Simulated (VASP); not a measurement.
Band gaps of CsH (space group Fm-3m) from VASP (PAW), without and with spin-orbit coupling. Semilocal levels are at their own relaxed cell, hybrids and mBJ at PBE's; 0.00 means no gap at that level.  Unless said otherwise, spin-orbit coupling is left out, though it shifts the bands of the heavy elements here.

The cell of the r2SCAN+rVV10 run:

Space group Fm-3m (No. 225); a = 6.280 Å, b = 6.280 Å, c = 6.280 Å, α = 90.00°, β = 90.00°, γ = 90.00°

| atom | site | symmetry | x | y | z |
|---|---|---|---|---|---|
| Cs | 4a | m-3m | 0.0000 | 0.0000 | 0.0000 |
| H | 4b | m-3m | 0.5000 | 0.5000 | 0.5000 |
(The calculation used a cell of 2 atoms; values per cell refer to that cell.)

| level | gap without SOC (eV) | gap with SOC (eV) | shift (eV) |
|---|---|---|---|
| r2SCAN+rVV10 | 2.52 | [?] | [?] |

Question: Complete the blanks.

Answer: 
- r2SCAN+rVV10, gap with SOC (eV): 2.52
- r2SCAN+rVV10, shift (eV): 0.00 from the rounded gaps (with more digits, the gap falls slightly, from 2.523 to 2.515)

Only levels that ran to the end are used. Left out are those held back, those with too coarse a band path, GW runs whose mesh misses a band edge, hybrids' fits of cells that aren't cubic and levels without matching references; a question may draw on a part of the rest.

The structure comes from a measured CsH entry (Fm-3m) of the Crystallography Open Database, whose conditions weren't checked. It was relaxed first. Symmetry was kept, so distortions that lower it aren't found.
